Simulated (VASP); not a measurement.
VASP runs on Nb$_{3}$Sn (a trial cell in the D03 structure, space group Fm-3m) share one base input (PBE GGA, plane waves, VASP's PBE PAW potentials (set 64)) and change the settings named in each case.

### POSCAR
```
Nb3Sn
5.019250
  0.0000000000   0.7071068387   0.7071068387
  0.7071068387   0.0000000000   0.7071068387
  0.7071068387   0.7071068387   0.0000000000
Sn Nb
1 3
Cart
  0.0000000000   0.0000000000   0.0000000000
  0.7071068387   0.7071068387   0.7071068387
  0.3535534193   0.3535534193   0.3535534193
  1.0606602580   1.0606602580   1.0606602580
```

INCAR:
```
SYSTEM = Nb3Sn
PREC = Accurate; ENCUT = 400; LREAL = .FALSE.
LASPH = .TRUE.
EDIFF = 1E-6; NELM = 100; ALGO = Normal
LMAXMIX = 4
ISMEAR = 1; SIGMA = 0.1
GGA = PE
ISIF = 2
LWAVE = .FALSE.; LCHARG = .FALSE.
```

KPOINTS:
```
kpoints
0
G
 7 7 7
0 0 0
```

POTCAR, in this order: Sn_d Nb_sv (PBE.64 set). Program: vasp_std.

```json
[
 {"change": "base run", "E(σ→0) (eV/atom)": "-8.3689", "−TS (eV)": "-0.0038", "irreducible k-points": "20"},
 {"change": "KGAMMA = .FALSE., KSPACING = 0.8, KPOINTS file removed", "E(σ→0) (eV/atom)": "-8.3669", "−TS (eV)": "-0.0223", "irreducible k-points": "2"},
 {"change": "KGAMMA = .TRUE., KSPACING = 0.3, KPOINTS file removed", "E(σ→0) (eV/atom)": "___", "−TS (eV)": "___", "irreducible k-points": "16"},
 {"change": "KGAMMA = .TRUE., KSPACING = 0.2, KPOINTS file removed", "E(σ→0) (eV/atom)": "-8.3707", "−TS (eV)": "-0.0034", "irreducible k-points": "29"},
 {"change": "KGAMMA = .TRUE., KSPACING = 0.6, KPOINTS file removed", "E(σ→0) (eV/atom)": "-8.3513", "−TS (eV)": "0.0044", "irreducible k-points": "4"},
 {"change": "KGAMMA = .TRUE., KSPACING = 0.5, KPOINTS file removed", "E(σ→0) (eV/atom)": "-8.3865", "−TS (eV)": "-0.0073", "irreducible k-points": "8"}
]
```

Q: Complete the blanks.

A: 
- KGAMMA = .TRUE., KSPACING = 0.3, KPOINTS file removed, E(σ→0) (eV/atom): -8.3742
- KGAMMA = .TRUE., KSPACING = 0.3, KPOINTS file removed, −TS (eV): 0.0011

Unless said otherwise, spin-orbit coupling is left out, though it shifts the bands of the heavy elements here.

Left out are runs that ran out of time, are held back, or changed the cell or the kind of run, fixed moments of cells without a moment, rows past the twelfth, gaps on odd meshes, pressures of charged cells and columns that move by less than the noise.

The structure was generated: Nb3Sn was put into the D03 type (Fm-3m), which need not be its known phase. The cell was not relaxed at this level. The electron count is odd and the run is not spin-polarised, which forces a metal.
